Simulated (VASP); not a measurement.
Computed with PBE GGA, VASP's PBE PAW potentials (set 64) (plane waves; VASP).

A VASP calculation is set up with these files.

### INCAR
```
! general
SYSTEM   =  WSi2
PREC     =  Accurate
ENCUT    =  180
LREAL    =  .FALSE.
LASPH    =  .TRUE.

! electronic loop
EDIFF    =  1E-6
NELM     =  100
ALGO     =  Normal
LMAXMIX  =  6

! smearing
ISMEAR   =  1
SIGMA    =  0.1

! functional
GGA      =  PE

! ions
ISIF     =  2

! output
LWAVE    =  .FALSE.
LCHARG   =  .FALSE.
```

### POSCAR
```
WSi2
1.0
 -1.5809250000   1.5809250000   3.8562750000
  1.5809250000  -1.5809250000   3.8562750000
  1.5809250000   1.5809250000  -3.8562750000
Si W
2 1
Cartesian
  0.0817211751   0.0330381706   5.0736470297
 -0.1292785609  -0.0569227856   2.6792781696
  0.0475589668   0.0238830340  -0.0403713430
```

File KPOINTS:
```
Regular mesh
0
gamma
8 8 10
```

POTCAR, in this order: Si W_sv (PBE.64 set). Program: vasp_std.

What VASP printed:

File OSZICAR:
```
       N       E                     dE             d eps       ncg     rms          rms(c)
DAV:   1     0.558657221168E+02    0.55866E+02   -0.61325E+03 10402   0.733E+02
DAV:   2    -0.236758643681E+02   -0.79542E+02   -0.78281E+02 12023   0.214E+02
DAV:   3    -0.249673537414E+02   -0.12915E+01   -0.12861E+01 12310   0.280E+01
DAV:   4    -0.249730439892E+02   -0.56902E-02   -0.56895E-02 11582   0.192E+00
DAV:   5    -0.249730846387E+02   -0.40650E-04   -0.40649E-04 12345   0.149E-01    0.346E+01
DAV:   6    -0.242128501492E+02    0.76023E+00   -0.35553E+00 11862   0.145E+01    0.149E+01
DAV:   7    -0.241093538621E+02    0.10350E+00   -0.21599E-01 11253   0.278E+00    0.534E+00
DAV:   8    -0.240946405536E+02    0.14713E-01   -0.35515E-02 12905   0.157E+00    0.376E-01
DAV:   9    -0.240940125503E+02    0.62800E-03   -0.14834E-03 11106   0.302E-01    0.183E-01
DAV:  10    -0.240939534437E+02    0.59107E-04   -0.30514E-04 12765   0.150E-01    0.492E-02
DAV:  11    -0.240939531612E+02    0.28251E-06   -0.27175E-05 11344   0.404E-02    0.141E-02
DAV:  12    -0.240939537600E+02   -0.59884E-06   -0.12786E-06  7625   0.933E-03
   1 F= -.24093954E+02 E0= -.24093942E+02  d E =-.366009E-04
```

File OUTCAR:
```
------------------------ aborting loop because EDIFF is reached ----------------------------------------
  FORCE on cell =-STRESS in cart. coord.  units (eV):
  Direction    XX          YY          ZZ          XY          YZ          ZX
  --------------------------------------------------------------------------------------
  Total        2.7252932      3.2263324      3.3791889      0.7949571     -0.5919383     -1.2310231
  in kB      113.2591500    134.0815967    140.4340841     33.0372398    -24.6000780    -51.1594970
  external PRESSURE =     129.2582770 kB  Pullay stress =       0.0000000 kB
  volume of cell :       38.55
      direct lattice vectors                 reciprocal lattice vectors
    -1.580925000  1.580925000  3.856275000     0.000000000  0.316270538  0.129658803
     1.580925000 -1.580925000  3.856275000     0.316270538  0.000000000  0.129658803
     1.580925000  1.580925000 -3.856275000     0.316270538  0.316270538  0.000000000
 POSITION                                       TOTAL-FORCE (eV/Angst)
 -----------------------------------------------------------------------------------
      0.08172      0.03304      5.07365        -0.772562     -0.320755      1.428256
      1.45165      1.52400     -1.17700         2.200467      1.105217     -2.825326
      0.04756      0.02388     -0.04037        -1.427905     -0.784462      1.397070
 -----------------------------------------------------------------------------------
    total drift:                                0.000109      0.000014      0.000188
  FREE ENERGIE OF THE ION-ELECTRON SYSTEM (eV)
  ---------------------------------------------------
  free  energy   TOTEN  =       -24.0939537600 eV

  energy  without entropy=      -24.0939171591  energy(sigma->0) =      -24.09394156
```
(Selected blocks of OUTCAR.)

At this cut-off the stress carries a Pulay error, which pulls relaxed volumes low.

The structure is a typed WSi2 crystal. The cell was not relaxed at this level, atoms are displaced from their ideal sites. The run is one of a series of settings (ENCUT = 180 instead of 300, and the lattice scaled by 0.985, against the base run, so the pressure also reflects this compression), some of them coarse on purpose.
